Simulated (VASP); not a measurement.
# Cs2KYBr6 (Fm-3m) in VASP: single point with r2SCAN

Aim: the single point of Cs2KYBr6 with r2SCAN.

Everything below comes from runs of VASP 6.6.1. Logs are shortened: lines on timing, memory, paths and dates and some standing lists are left out, and cuts for length are marked.

**1. The cell of the first run**

It takes space group Fm-3m (No. 225, cubic). The conventional cell has a = 11.758 Å, b = 11.758 Å, c = 11.758 Å, α = 90.00°, β = 90.00°, γ = 90.00°. K (site symmetry m-3m) has 6 Br at 3.10 Å within 4.1 Å. Br (site symmetry 4mm) has 1 Y at 2.78 Å and 1 K at 3.10 Å within 3.7 Å. Within 3.7 Å of Y (site symmetry m-3m) lie 6 Br at 2.78 Å. Cs (site symmetry -43m) has 12 Br at 4.16 Å and 4 K at 5.09 Å and 4 Y at 5.09 Å within 5.5 Å.

**2. Single point, r2SCAN**

POSCAR reads:

```
Cs2KYBr6
1.0
    0.0000000000      5.8791122302      5.8791122302
    5.8791122302      0.0000000000      5.8791122302
    5.8791122302      5.8791122302      0.0000000000
K Br Y Cs
1 6 1 2
Direct
    0.5000000000      0.5000000000      0.5000000000
    0.7637454223      0.2362545777      0.2362545777
    0.2362545777      0.7637454223      0.2362545777
    0.2362545777      0.7637454223      0.7637454223
    0.7637454223      0.2362545777      0.7637454223
    0.2362545777      0.2362545777      0.7637454223
    0.7637454223      0.7637454223      0.2362545777
    0.0000000000      0.0000000000      0.0000000000
    0.2500000000      0.2500000000      0.2500000000
    0.7500000000      0.7500000000      0.7500000000
```

INCAR.step1 reads:

```
  PREC = Accurate
  ENCUT = 520
  ISMEAR = -1
  SIGMA = 0.1
  LREAL = False
  LASPH = True
  NELM = 60
  NBANDS = 51
  GGA = PE
  ALGO = Normal
  EDIFF = 1E-4
  LWAVE = True
  LCHARG = False
```

INCAR.step2 reads:

```
  PREC = Accurate
  ENCUT = 520
  EDIFF = 1E-6
  ISMEAR = -1
  SIGMA = 0.1
  LREAL = False
  LASPH = True
  NELM = 60
  ALGO = Normal
  ISIF = 2
  LWAVE = False
  LCHARG = False
  METAGGA = R2SCAN
  LMIXTAU = True
  NBANDS = 51
  ISTART = 1
```

KPOINTS reads:

```
regular mesh
0
Gamma
  4 4 4
```

Potentials or basis: VASP PAW PBE potentials, release 64 (K_sv, Br, Y_sv, Cs_sv).

The run is started by

```bash
cat potpaw_PBE.64/K_sv/POTCAR potpaw_PBE.64/Br/POTCAR potpaw_PBE.64/Y_sv/POTCAR potpaw_PBE.64/Cs_sv/POTCAR > POTCAR
cp INCAR.step1 INCAR
mpirun -np 1 vasp_std > vasp.out
cp INCAR.step2 INCAR
mpirun -np 1 vasp_std > vasp.out
```

OUTCAR:

```text
PREC = Accurate
   ENCUT = 520
   EDIFF = 1E-6
   ISMEAR = -1
   LREAL = False
   LASPH = True
   NELM = 60
   ISIF = 2
   METAGGA = R2SCAN
   ISTART = 1

 ion  position               nearest neighbor table
   1  0.500  0.500  0.500-   2 3.10   3 3.10   4 3.10   5 3.10   6 3.10   7 3.10
   2  0.764  0.236  0.236-   8 2.78   1 3.10
   3  0.236  0.764  0.236-   8 2.78   1 3.10
   4  0.236  0.764  0.764-   8 2.78   1 3.10
   5  0.764  0.236  0.764-   8 2.78   1 3.10
   6  0.236  0.236  0.764-   8 2.78   1 3.10
   7  0.764  0.764  0.236-   8 2.78   1 3.10
   8  0.000  0.000  0.000-   2 2.78   3 2.78   4 2.78   5 2.78   6 2.78   7 2.78
   9  0.250  0.250  0.250-
  10  0.750  0.750  0.750-

  LATTYP: Found a face centered cubic cell.
 ALAT       =    11.7582244604

  Lattice vectors:

 A1 = (   0.0000000000,   5.8791122302,   5.8791122302)
 A2 = (   5.8791122302,   0.0000000000,   5.8791122302)
 A3 = (   5.8791122302,   5.8791122302,   0.0000000000)

Analysis of symmetry for initial positions (statically):
=====================================================================
 Subroutine PRICEL returns:
 Original cell was already a primitive cell.

 Routine SETGRP: Setting up the symmetry group for a
 face centered cubic supercell.

 Subroutine GETGRP returns: Found 48 space group operations
 (whereof 48 operations were pure point group operations)
 out of a pool of 48 trial point group operations.

The static configuration has the point symmetry O_h .

Analysis of symmetry for dynamics (positions and initial velocities):
=====================================================================
 Subroutine PRICEL returns:
 Original cell was already a primitive cell.

 Routine SETGRP: Setting up the symmetry group for a
 face centered cubic supercell.

 Subroutine GETGRP returns: Found 48 space group operations
 (whereof 48 operations were pure point group operations)
 out of a pool of 48 trial point group operations.

The dynamic configuration has the point symmetry O_h .

 Subroutine INISYM returns: Found 48 space group operations
 (whereof 48 operations are pure point group operations),
 and found     1 'primitive' translations

----------------------------------------------------------------------------------------

                                     Primitive cell

  volume of cell :     406.4108

  direct lattice vectors                    reciprocal lattice vectors
     0.000000000  5.879112230  5.879112230    -0.085046854  0.085046854  0.085046854
     5.879112230  0.000000000  5.879112230     0.085046854 -0.085046854  0.085046854
     5.879112230  5.879112230  0.000000000     0.085046854  0.085046854 -0.085046854

  length of vectors
     8.314320251  8.314320251  8.314320251     0.147305472  0.147305472  0.147305472

  position of ions in fractional coordinates (direct lattice)
     0.500000000  0.500000000  0.500000000
     0.763745422  0.236254578  0.236254578
     0.236254578  0.763745422  0.236254578
     0.236254578  0.763745422  0.763745422
     0.763745422  0.236254578  0.763745422
     0.236254578  0.236254578  0.763745422
     0.763745422  0.763745422  0.236254578
     0.000000000  0.000000000  0.000000000
     0.250000000  0.250000000  0.250000000
     0.750000000  0.750000000  0.750000000

  ion indices of the primitive-cell ions
   primitive index   ion index
                 1           1
                 2           2
                 3           3
                 4           4
                 5           5
                 6           6
                 7           7
                 8           8
                 9           9
                10          10

----------------------------------------------------------------------------------------

 KPOINTS: regular mesh

Automatic generation of k-mesh.
 Grid dimensions read from file:
 generate k-points for:    4    4    4

 Generating k-lattice:

  Cartesian coordinates                     Fractional coordinates (reciprocal lattice)
    -0.021261714  0.021261714  0.021261714     0.250000000  0.000000000  0.000000000
     0.021261714 -0.021261714  0.021261714     0.000000000  0.250000000  0.000000000
     0.021261714  0.021261714 -0.021261714     0.000000000  0.000000000  0.250000000

  Length of vectors
     0.036826368  0.036826368  0.036826368

  Shift w.r.t. Gamma in fractional coordinates (k-lattice)
     0.000000000  0.000000000  0.000000000

 Subroutine IBZKPT returns following result:
 ===========================================

 Found      8 irreducible k-points:

 Following reciprocal coordinates:
            Coordinates               Weight
  0.000000  0.000000  0.000000      1.000000
  0.250000  0.000000  0.000000      8.000000
  0.500000  0.000000  0.000000      4.000000
  0.250000  0.250000  0.000000      6.000000
  0.500000  0.250000  0.000000     24.000000
 -0.250000  0.250000  0.000000     12.000000
  0.500000  0.500000  0.000000      3.000000
 -0.250000  0.500000  0.250000      6.000000
   k-points           NKPTS =      8   k-points in BZ     NKDIM =      8   number of bands    NBANDS=     51
   number of dos      NEDOS =    301   number of ions     NIONS =     10
   total plane-waves  NPLWV = 262144
   dimension x,y,z NGX =    64 NGY =   64 NGZ =   64
   dimension x,y,z NGXF=   128 NGYF=  128 NGZF=  128
   ions per type =               1   6   1   2
   NGX,Y,Z   is equivalent  to a cutoff of  12.80, 12.80, 12.80 a.u.
   NGXF,Y,Z  is equivalent  to a cutoff of  25.59, 25.59, 25.59 a.u.
 SYSTEM =  unknown system
   PREC   = accura    normal or accurate (medium, high low for compatibility)
   ISTART =      1    job   : 0-new  1-cont  2-samecut
   ICHARG =      0    charge: 1-file 2-atom 10-const
   ISPIN  =      1    spin polarized calculation?
   LNONCOLLINEAR =      F non collinear calculations
   LSORBIT =      F    spin-orbit coupling
   LASPH  =      T    aspherical Exc in radial PAW
   ENCUT  =  520.0 eV  38.22 Ry    6.18 a.u.  15.46 15.46 15.46*2*pi/ulx,y,z
   NELM   =     60;   NELMIN=  2; NELMDL=  0     # of ELM steps
   EDIFF  = 0.1E-05   stopping-criterion for ELM
   LREAL  =      F    real-space projection
   EDIFFG = 0.1E-04   stopping-criterion for IOM
   NSW    =      0    number of steps for IOM
   IBRION =     -1    ionic relax: 0-MD 1-quasi-New 2-CG
   NFREE  =      0    steps in history (QN), initial steepest desc. (CG)
   ISIF   =      2    stress and relaxation
   ISYM   =      2    0-nonsym 1-usesym 2-fastsym
   POTIM  = 0.5000    time-step for ionic-motion
   TEBEG  =    0.0;   TEEND  =   0.0 temperature during run
   PSTRESS=    0.0 pullay stress
   NELECT =      80.0000    total number of electrons
   NUPDOWN=      -1.0000    fix difference up-down
   EMIN   =  10.00;   EMAX   =-10.00  energy-range for DOS
   EFERMI =   0.00;   METHOD = LEGACY
   ISMEAR =    -1;   SIGMA  =   0.10  broadening in eV -4-tet -1-fermi 0-gaus
   EFERMI_NEDOS =   21; number of points for ismear=-14 and -15
   IALGO  =     38    algorithm
   IMIX   =      4    mixing-type and parameters
     AMIX     =   0.40;   BMIX     =  1.00
     AMIX_MAG =   1.60;   BMIX_MAG =  1.00
  volume/ion in A,a.u.               =      40.64       274.26
  Fermi-wavevector in a.u.,A,eV,Ry     =   0.952320  1.799625 12.339315  0.906914
  Thomas-Fermi vector in A             =   2.080872
   LORBIT       =      0    0 simple, 1 ext, 2 COOP (PROOUT), +10 PAW based schemes
   METAGGA = R2SCAN    functional components
   LHFCALC =     F    Hartree Fock is set to
   AEXX    =    0.0000 exact exchange contribution
   IVDW    =     0    specifies the selected vdW correction
   LEPSILON=     F    determine dielectric tensor
   LRPA    =     F    only Hartree local field effects (RPA)
 non-spin polarized calculation
  energy-cutoff  :      520.00
  volume of cell :      406.41
 maximum number of plane-waves:     10969
 NGX is ok and might be reduce to    64
   NGX = 31   NGY = 31   NGZ = 31

 number of electron      79.9999997 magnetization

 Free energy of the ion-electron system (eV)
  ---------------------------------------------------
  ext. energy  EPLUGINS =         0.00000000
  ---------------------------------------------------
  free energy    TOTEN  =      -177.16261540 eV

  energy without entropy =     -177.16261540  energy(sigma->0) =     -177.16261540

 E-fermi :   0.9716     XC(G=0):  -7.7685

 val. band max:       -1.4992578315   @ k =   0.0000   0.0000   0.0000
 cond. band min:       3.3823594761   @ k =   0.0000   0.0000   0.0000
 fundamental gap:      4.8816173076
 Fermi energy:         0.9716194621

 k-point     1 :       0.0000    0.0000    0.0000
  band No.  band energies     occupation
      1     -43.9562      2.00000
      2     -30.4341      2.00000
      3     -23.3096      2.00000
      4     -23.3096      2.00000
      5     -23.3096      2.00000
      6     -21.8844      2.00000
[... 43 lines left out ...]
     50       5.3375      0.00000
     51       5.5181      0.00000

 k-point     2 :       0.2500    0.0000    0.0000
  band No.  band energies     occupation
      1     -43.9562      2.00000
      2     -30.4341      2.00000
      3     -23.3096      2.00000
      4     -23.3096      2.00000
      5     -23.3096      2.00000
      6     -21.8839      2.00000
[... 43 lines left out ...]
     50       5.6947      0.00000
     51       5.7301      0.00000

 k-point     3 :       0.5000    0.0000    0.0000
  band No.  band energies     occupation
      1     -43.9562      2.00000
      2     -30.4341      2.00000
      3     -23.3097      2.00000
      4     -23.3096      2.00000
      5     -23.3096      2.00000
      6     -21.8829      2.00000
[... 259 lines left out ...]
     50       6.1335      0.00000
     51       6.3924      0.00000

 k-point     8 :      -0.2500    0.5000    0.2500
  band No.  band energies     occupation
      1     -43.9562      2.00000
      2     -30.4341      2.00000
      3     -23.3096      2.00000
      4     -23.3096      2.00000
      5     -23.3096      2.00000
      6     -21.8828      2.00000
[... 43 lines left out ...]
     50       6.0708      0.00000
     51       6.1210      0.00000

------------------------ aborting loop because EDIFF is reached ----------------------------------------

  FORCE on cell =-STRESS in cart. coord.  units (eV):
  Direction    XX          YY          ZZ          XY          YZ          ZX
  --------------------------------------------------------------------------------------
  -------------------------------------------------------------------------------------
  Total        0.0756914      0.0756914      0.0756914      0.0000000      0.0000000     -0.0000000
  in kB        0.2983951      0.2983951      0.2983951      0.0000000      0.0000000     -0.0000000
  external PRESSURE =       0.2983951 kB  Pullay stress =       0.0000000 kB

 VOLUME and BASIS-vectors are now :
 -----------------------------------------------------------------------------
  energy-cutoff  :      520.00
  volume of cell :      406.41
      direct lattice vectors                 reciprocal lattice vectors
     0.000000000  5.879112230  5.879112230    -0.085046854  0.085046854  0.085046854
     5.879112230  0.000000000  5.879112230     0.085046854 -0.085046854  0.085046854
     5.879112230  5.879112230  0.000000000     0.085046854  0.085046854 -0.085046854

 POSITION                                       TOTAL-FORCE (eV/Angst)
 -----------------------------------------------------------------------------------
      5.87911      5.87911      5.87911         0.000000     -0.000000      0.000000
      2.77793      5.87911      5.87911        -0.015047     -0.000000      0.000000
      5.87911      2.77793      5.87911         0.000000     -0.015047      0.000000
      8.98029      5.87911      5.87911         0.015047     -0.000000      0.000000
      5.87911      8.98029      5.87911         0.000000      0.015047      0.000000
      5.87911      5.87911      2.77793         0.000000     -0.000000     -0.015047
      5.87911      5.87911      8.98029         0.000000     -0.000000      0.015047
      0.00000      0.00000      0.00000         0.000000     -0.000000      0.000000
      2.93956      2.93956      2.93956        -0.000000     -0.000000      0.000000
      8.81867      8.81867      8.81867         0.000000     -0.000000      0.000000
 -----------------------------------------------------------------------------------
    total drift:                               -0.000000     -0.000000      0.000000

  FREE ENERGIE OF THE ION-ELECTRON SYSTEM (eV)
  ---------------------------------------------------
  free  energy   TOTEN  =      -177.1626153977 eV

  energy  without entropy=     -177.1626153976  energy(sigma->0) =     -177.16261540
```

Run time: 43 min. Hardware: 1 thread of Intel Xeon 8259CL, shared host; peak memory 0.76 GiB.

What came out:

```
Free energy            : -177.1626 eV
Pressure               : 0.0 GPa
Largest force          : 0.015 eV/Å
Band gap on the k mesh : 4.88 eV
```

Forces in eV/Å, atoms in the order of the input:
```
K    0.000  0.000  0.000
Br  -0.015  0.000  0.000
Br   0.000 -0.015  0.000
Br   0.015  0.000  0.000
Br   0.000  0.015  0.000
Br   0.000  0.000 -0.015
Br   0.000  0.000  0.015
Y    0.000  0.000  0.000
Cs   0.000  0.000  0.000
Cs   0.000  0.000  0.000
```

Levels at points of the mesh, in eV from the valence-band top:
```csv
k point,band 38,band 39,band 40,band 41,band 42,band 43
"(0.00, 0.00, 0.00)",0.00,0.00,0.00,4.88,4.88,4.88
"(0.50, 0.00, 0.00)",-0.24,-0.24,-0.17,5.05,5.15,5.15
"(0.50, 0.50, 0.00)",-0.37,-0.37,-0.01,4.92,5.36,5.36
```

Caveat: the PAW data sets were made with another functional, which shifts forces and pressure a little; spin-orbit coupling is left out, which moves the levels of the heavy elements.
